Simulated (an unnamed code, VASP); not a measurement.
# InAs: VASP beside the unnamed code

Wanted: the spread between two codes on one cell, functional and k mesh. The cell is generated by rule, not measured, and may not be a known phase. The cell is taken from a series of VASP runs on this material, whose earlier steps may have relaxed, scaled or displaced it; both programs get it as it stands.

Method: plane waves, with VASP 6.6.1 beside it; single point at HSE06, in the unnamed code.

## Step 1: The structure

The structure is tetragonal, space group I-4m2 (No. 119). The conventional cell has a = 4.350 Å, b = 4.350 Å, c = 6.021 Å, α = 90.00°, β = 90.00°, γ = 90.00°. Nearest to In lie 4 As at 2.65 Å. Nearest to As lie 4 In at 2.65 Å. Farther neighbours are not listed.

Structure file:

```xyz
2
Lattice="0.0000 3.0762 3.0107 3.0762 0.0000 3.0107 3.0762 3.0762 0.0000" Properties=species:S:1:pos:R:3 pbc="T T T"
In    0.0000    0.0000    0.0000
As    1.5381    1.5381    1.5053
```

## Step 2: VASP: single point, HSE06

A single point gives forces, pressure and levels at one fixed geometry, so differences don't come from the geometry; what else differs is listed under the comparison.

Lines of VASP's logs that name or quote its potential files are left out.

The run reads the wave functions of an earlier VASP run, which isn't shown here.

Input file INCAR:

```
SYSTEM = InAs
PREC = Accurate
ENCUT = 450
EDIFF = 1E-06
NELM = 100
ISMEAR = 0
SIGMA = 0.02
LREAL = .FALSE.
ALGO = Normal
LHFCALC = .TRUE.
AEXX = 0.25
GGA = PE
HFSCREEN = 0.2
LASPH = .TRUE.
NBANDS = 14
PRECFOCK = Fast
LWAVE = .FALSE.
LCHARG = .FALSE.
KPAR = 4
```

Input file POSCAR:

```
InAs
1.0
    0.0000000000      3.0761858890      3.0106950080
    3.0761858890      0.0000000000      3.0106950080
    3.0761858890      3.0761858890      0.0000000000
In As
1 1
Direct
    0.0000000000      0.0000000000      0.0000000000
    0.2500000000      0.2500000000      0.2500000000
```

Input file KPOINTS:

```
Automatic mesh
0
Gamma
4 4 4
0 0 0
```

Input file KPOINTS_OPT:

```
Line mode
6
Line-mode
Reciprocal
  0.00000000   0.00000000   0.00000000
  0.02395835   0.02395835   0.00000000

  0.00000000   0.00000000   0.00000000
  0.00000000  -0.02447951  -0.02447951

  0.31000000   0.31000000   0.00000000
  0.50000000   0.50000000   0.00000000

  0.00000000   0.31000000   0.31000000
  0.00000000   0.50000000   0.50000000

  0.45000000   0.45000000   0.45000000
  0.50000000   0.50000000   0.50000000

  0.45000000   0.00000000   0.00000000
  0.50000000   0.00000000   0.00000000

  0.42500000   0.42500000   0.00000000
  0.42500000   0.44947951   0.02447951

  0.50000000   0.50000000   0.50000000
  0.48269037   0.51730963   0.50000000
```

Potentials, in the order of the species: In_d and As (PBE family, release 64).

The run is started by

```sh
> mpirun -np 4 vasp_std
```

Numbers of over 12 decimals in the logs are rounded to 6 here.

Output:

```text
[banner, memory and clock lines left out]
running    4 mpi-ranks, on    1 nodes
 distrk:  each k-point on    1 cores,    4 groups
 distr:  one band on    1 cores,    1 groups

 POSCAR found type information on POSCAR InAs
 POSCAR found :  2 types and       2 ions
 LDA part: xc-table for (Slater+PW92), standard interpolation
 found WAVECAR, reading the header
 POSCAR, INCAR and KPOINTS ok, starting setup
 FFT: planning ... GRIDC
 FFT: planning ... GRID_SOFT
 FFT: planning ... GRID
 reading WAVECAR
 the WAVECAR file was read successfully
 initial charge from wavefunction
 entering main loop
       N       E                     dE             d eps       ncg     rms          rms(c)
DAV:   1    -0.912802570245E+01   -0.91280E+01   -0.67345E-01   442   0.125E+01    0.341E+00
DAV:   2    -0.914084188556E+01   -0.12816E-01   -0.54724E-02   468   0.208E+00    0.390E+00
DAV:   3    -0.913846439314E+01    0.23775E-02   -0.34017E-03   508   0.836E-01    0.269E+00
DAV:   4    -0.913778853753E+01    0.67586E-03   -0.81280E-04   460   0.353E-01    0.170E+00
DAV:   5    -0.913765173858E+01    0.13680E-03   -0.21816E-04   464   0.164E-01    0.105E+00
DAV:   6    -0.913761502866E+01    0.36710E-04   -0.32771E-05   430   0.746E-02    0.639E-01
DAV:   7    -0.913760374078E+01    0.11288E-04   -0.79158E-06   394   0.354E-02    0.384E-01
DAV:   8    -0.913760119257E+01    0.25482E-05   -0.32029E-06   394   0.178E-02    0.231E-01
DAV:   9    -0.913760159348E+01   -0.40090E-06   -0.11494E-06   306   0.937E-03
   1 F= -.91376016E+01 E0= -.91376016E+01  d E =-.106164E-30
 Start KPOINTS_OPT (optional k-point list driver)
k-point batch [1-13\48]
       N       E                     dE             ncg
DAV:   1     0.373793356588E+03   -0.15441E+03      370
DAV:   2    -0.139955408909E+04   -0.17733E+04      364
DAV:   3    -0.153971841381E+04   -0.14016E+03      460
DAV:   4    -0.154756561047E+04   -0.78472E+01      384
DAV:   5    -0.154776459269E+04   -0.19898E+00      514
DAV:   6    -0.154777009451E+04   -0.55018E-02      474
DAV:   7    -0.154777016932E+04   -0.74803E-04      514
DAV:   8    -0.154777017014E+04   -0.82398E-06      340
[...]
k-point batch [40-48\48]
       N       E                     dE             ncg
DAV:   1     0.210941456554E+04   -0.41815E+04      258
DAV:   2     0.952234911393E+03   -0.11572E+04      270
DAV:   3     0.863147340258E+03   -0.89088E+02      318
DAV:   4     0.860269696631E+03   -0.28776E+01      326
DAV:   5     0.860170434883E+03   -0.99262E-01      384
DAV:   6     0.860166927265E+03   -0.35076E-02      342
DAV:   7     0.860166863614E+03   -0.63651E-04      354
DAV:   8     0.860166862630E+03   -0.98411E-06      250
```

OUTCAR, selected parts (step 2):

```text
ion  position               nearest neighbor table
   1  0.000  0.000  0.000-   2 2.65   2 2.65   2 2.65   2 2.65
   2  0.250  0.250  0.250-   1 2.65   1 2.65   1 2.65   1 2.65

  LATTYP: Found a body centered tetragonal cell.
 ALAT       =     4.3503838046
 C/A-ratio  =     1.3841054690

 Subroutine GETGRP returns: Found  8 space group operations
 (whereof  8 operations were pure point group operations)

The static configuration has the point symmetry D_2d.

 Found     13 irreducible k-points:

   k-points           NKPTS =     13   k-points in BZ     NKDIM =     64   number of bands    NBANDS=     14

   dimension x,y,z NGX =    30 NGY =   30 NGZ =   30
   dimension x,y,z NGXF=    60 NGYF=   60 NGZF=   60

   ENCUT  =  450.0 eV  33.07 Ry    5.75 a.u.   7.45  7.45  7.52*2*pi/ulx,y,z

   NELECT =      18.0000    total number of electrons

 k-points in reciprocal lattice and weights: Automatic mesh
   0.00000000  0.00000000  0.00000000       0.016
   0.25000000 -0.00000000  0.00000000       0.125
   0.50000000 -0.00000000  0.00000000       0.062
   0.25000000  0.25000000  0.00000000       0.031
   0.50000000  0.25000000  0.00000000       0.125
  -0.25000000  0.25000000  0.00000000       0.062
   0.50000000  0.50000000  0.00000000       0.016
   0.25000000  0.00000000  0.25000000       0.062
   0.50000000 -0.00000000  0.25000000       0.250
  -0.25000000  0.00000000  0.25000000       0.125
  -0.25000000  0.50000000  0.25000000       0.062
   0.50000000  0.00000000  0.50000000       0.031
  -0.25000000  0.25000000  0.50000000       0.031

  exchange ACFDT corr.  =         0.00000000  see jH, gK, PRB 81, 115126

 average (electrostatic) potential at core
       1 -90.6729       2 -46.0548

 E-fermi :   4.0350

 k-point     1 :       0.0000    0.0000    0.0000
  band No.  band energies     occupation
    ...
      5     -12.1814      2.00000
      6      -9.0042      2.00000
      7       3.7721      2.00000
      8       3.7721      2.00000
      9       3.8767      2.00000
     10       4.2216      0.00000
     11       8.4512      0.00000
     12       8.4965      0.00000
     13       8.4965      0.00000
     14      12.1762      0.00000

 k-point     2 :       0.2500   -0.0000    0.0000
  band No.  band energies     occupation
    ...
      5     -12.1797      2.00000
      6      -8.3815      2.00000
      7      -0.0322      2.00000
      8       3.1678      2.00000
      9       3.2802      2.00000
     10       5.7107      0.00000
     11       9.1918      0.00000
     12       9.2264      0.00000
     13       9.7648      0.00000
     14      12.9750      0.00000

 k-point     3 :       0.5000   -0.0000    0.0000
  band No.  band energies     occupation
    ...
      5     -12.1732      2.00000
      6      -7.4883      2.00000
      7      -2.2801      2.00000
      8       2.7108      2.00000
      9       2.8565      2.00000
     10       5.4162      0.00000
     11       9.1893      0.00000
     12       9.3408      0.00000
     13      11.5053      0.00000
     14      13.7609      0.00000

  energy-cutoff  :      450.00
  volume of cell :       56.98
      direct lattice vectors                 reciprocal lattice vectors
     0.000000000  3.076185889  3.010695008    -0.162538942  0.162538942  0.166074610
     3.076185889  0.000000000  3.010695008     0.162538942 -0.162538942  0.166074610
     3.076185889  3.076185889  0.000000000     0.162538942  0.162538942 -0.166074610

 POSITION                                       TOTAL-FORCE (eV/Angst)
 -----------------------------------------------------------------------------------
      0.00000      0.00000      0.00000         0.000000      0.000000      0.000000
      1.53809      1.53809      1.50535        -0.000000     -0.000000     -0.000000
 -----------------------------------------------------------------------------------
    total drift:                               -0.000001     -0.000002      0.000002

  FREE ENERGIE OF THE ION-ELECTRON SYSTEM (eV)
  ---------------------------------------------------
  free  energy   TOTEN  =        -9.1376015935 eV

  energy  without entropy=       -9.1376015935  energy(sigma->0) =       -9.13760159

[... 3 further parts left out ...]
```

[end of part 1 of 2]

[Lines on the potential files, build, host, timing and source positions are cut from VASP's logs without a mark.]

[Logs are printed without paths, hosts, clocks, repeated set-up lines and the standing remarks that a program may print on its own settings, such as how far it seeks lower states.]

[Hosts, paths, dates, database ids (printed as entryN), source tags and the programs' standing remarks are cut or masked in the printed files.]
